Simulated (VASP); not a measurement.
Consider the following.

```
ScAs
1.0
    0.00000     2.74112     2.74112
    2.74112     0.00000     2.74112
    2.74112     2.74112     0.00000
Sc As
1 1
Cartesian
  0.00000   0.00000   0.00000
  2.74112   2.74112   2.74112
```
Cell charge +0.1.

These are PBE GGA, VASP's PBE PAW potentials (set 64) (plane waves; VASP 6.6.1) values and carry that method's errors. Run with NELECT = 15.9, 400 eV cut-off, 10×10×10 Γ-centred mesh, Gaussian smearing of 0.050 eV, potentials Sc_sv As.

The cell is charged, with a uniform compensating background.

Question: Estimate the energy per atom (σ→0), pressure.

Answer: 
energy per atom (σ→0): -7.065 eV/atom
pressure: -2.62 GPa

Only differences to runs with the same potentials and settings are physical.

The structure comes from a computed database's ScAs entry (Fm-3m); how it stands against other phases isn't given here. The cell was not relaxed at this level. The run is one of a series of settings (ISMEAR = 0, NELECT = 15.9, SIGMA = 0.05 against the base run), some of them coarse on purpose.
